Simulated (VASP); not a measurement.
Method: PBE GGA, VASP's PBE PAW potentials (set 64) (plane waves; VASP).

VASP input:

### INCAR
```
EDIFF = 1E-7
LASPH = .TRUE.
SYSTEM = Li
LWAVE = .FALSE.
LCHARG = .FALSE.
ISMEAR = 1
SIGMA = 0.1   # width (eV)
LREAL = .FALSE.
PREC = Accurate
ALGO = Normal   # blocked Davidson
ENCUT = 600   # plane-wave cut-off (eV)
NELM = 100   # most electronic steps
GGA = PE
ISIF = 2   # forces and stress, cell fixed
```

File KPOINTS:
```
Automatic mesh
0
G
14 14 14
```

**POSCAR**
```
Li
1
   -1.7055258490     1.7055258490     1.7140963307
    1.7055258490    -1.7055258490     1.7140963307
    1.7226668124     1.7226668124    -1.7140963307
Li
1
Direct
  0.0000000000   0.0000000000   0.0000000000
```

POTCAR, in this order: Li_sv (PBE.64 set). Program: vasp_std.

Output of the run:

OUTCAR:
```
 ion  position               nearest neighbor table
   1  0.000  0.000  0.000-
  LATTYP: Found a face centered orthorhombic cell.
 ALAT       =     3.4281926614
 B/A-ratio  =     1.4071424945
 C/A-ratio  =     1.4212846302
 Subroutine PRICEL returns:
 Original cell was already a primitive cell.
 Subroutine GETGRP returns: Found  8 space group operations
The static configuration has the point symmetry D_2h.
The dynamic configuration has the point symmetry D_2h.
 Subroutine INISYM returns: Found  8 space group operations
 Subroutine IBZKPT returns following result:
 Found    428 irreducible k-points:

 Following reciprocal coordinates:
            Coordinates               Weight
  0.000000  0.000000  0.000000      1.000000
  0.071429  0.000000  0.000000      8.000000
  0.142857  0.000000  0.000000      8.000000
  0.214286  0.000000  0.000000      8.000000
  0.285714  0.000000  0.000000      8.000000
  0.357143  0.000000 -0.000000      8.000000
  0.428571  0.000000  0.000000      8.000000
  0.500000  0.000000 -0.000000      4.000000
...
```

File OSZICAR:
```
       N       E                     dE             d eps       ncg     rms          rms(c)
DAV:   1     0.923185479503E+00    0.92319E+00   -0.77941E+02  4305   0.461E+02
DAV:   2    -0.174990788683E+01   -0.26731E+01   -0.24771E+01  5965   0.617E+01
DAV:   3    -0.189984071632E+01   -0.14993E+00   -0.14772E+00  5345   0.105E+01
DAV:   4    -0.190403285657E+01   -0.41921E-02   -0.41903E-02  5585   0.171E+00
DAV:   5    -0.190407284847E+01   -0.39992E-04   -0.39992E-04  5440   0.156E-01    0.211E-01
DAV:   6    -0.190299473635E+01    0.10781E-02   -0.30681E-04  6795   0.108E-01    0.120E-01
DAV:   7    -0.190247845839E+01    0.51628E-03   -0.72344E-04  7170   0.168E-01    0.285E-02
DAV:   8    -0.190247944329E+01   -0.98489E-06   -0.13980E-05  4400   0.400E-02    0.114E-03
DAV:   9    -0.190247603929E+01    0.34040E-05   -0.64334E-07  6300   0.109E-02    0.441E-04
DAV:  10    -0.190247466395E+01    0.13753E-05   -0.22426E-08  2555   0.198E-03    0.399E-04
DAV:  11    -0.190247473464E+01   -0.70693E-07   -0.55783E-09  2330   0.104E-03
   1 F= -.19024747E+01 E0= -.19022024E+01  d E =-.816911E-03
```

OUTCAR:
```
------------------------ aborting loop because EDIFF is reached ----------------------------------------
  FORCE on cell =-STRESS in cart. coord.  units (eV):
  Direction    XX          YY          ZZ          XY          YZ          ZX
  --------------------------------------------------------------------------------------
  Total       -0.0019279     -0.0019279     -0.0019915     -0.0044981      0.0000000      0.0000000
  in kB       -0.1533322     -0.1533322     -0.1583942     -0.3577526      0.0000000      0.0000000
  external PRESSURE =      -0.1550195 kB  Pullay stress =       0.0000000 kB
  volume of cell :       20.14
      direct lattice vectors                 reciprocal lattice vectors
    -1.705525849  1.705525849  1.714096331    -0.001458531  0.291706184  0.291698892
     1.705525849 -1.705525849  1.714096331     0.291706184 -0.001458531  0.291698892
     1.722666812  1.722666812 -1.714096331     0.290247653  0.290247653  0.000000000
 POSITION                                       TOTAL-FORCE (eV/Angst)
 -----------------------------------------------------------------------------------
      0.00000      0.00000      0.00000        -0.000000      0.000000     -0.000000
 -----------------------------------------------------------------------------------
    total drift:                               -0.000000      0.000000      0.000000
  FREE ENERGIE OF THE ION-ELECTRON SYSTEM (eV)
  ---------------------------------------------------
  free  energy   TOTEN  =        -1.9024747346 eV

  energy  without entropy=       -1.9016578232  energy(sigma->0) =       -1.90220243
```
(Selected blocks of OUTCAR.)

OUTCAR:
```
 val. band max:        0.6319229755   @ k =  -0.1429   0.2143   0.3571

 cond. band min:       0.6434337543   @ k =   0.5000   0.2143   0.0000


 Fermi energy:         0.6330382510

 k-point     1 :       0.0000    0.0000    0.0000
  band No.  band energies     occupation
      1     -45.8731      2.00000
      2      -2.9273      2.00000
      3      15.2231      0.00000
      4      15.3121      0.00000
      5      15.3958      0.00000

 k-point     2 :       0.0714    0.0000    0.0000
  band No.  band energies     occupation
      1     -45.8720      2.00000
      2      -2.8304      2.00000
      3      14.6425      0.00000
      4      14.8202      0.00000
      5      15.1551      0.00000

 k-point     3 :       0.1429    0.0000    0.0000
  band No.  band energies     occupation
      1     -45.8692      2.00000
      2      -2.5397      2.00000
      3      12.7976      0.00000
      4      13.8633      0.00000
      5      14.6783      0.00000

 k-point     4 :       0.2143    0.0000    0.0000
  band No.  band energies     occupation
      1     -45.8652      2.00000
      2      -2.0556      2.00000
      3      10.5097      0.00000
      4      12.9078      0.00000
      5      14.0502      0.00000

 k-point     5 :       0.2857    0.0000    0.0000
  band No.  band energies     occupation
      1     -45.8609      2.00000
      2      -1.3825      2.00000
      3       8.2828      0.00000
      4      12.1094      0.00000
      5      13.4375      0.00000

 k-point     6 :       0.3571    0.0000   -0.0000
  band No.  band energies     occupation
      1     -45.8569      2.00000
      2      -0.5422      2.00000
      3       6.2888      0.00000
      4      11.5209      0.00000
      5      12.9497      0.00000

 k-point     7 :       0.4286    0.0000    0.0000
  band No.  band energies     occupation
      1     -45.8541      2.00000
      2       0.3667      2.00108
      3       4.6753      0.00000
...
```

The compound is Li in the bcc structure. This cell was strained or had an atom moved on purpose.
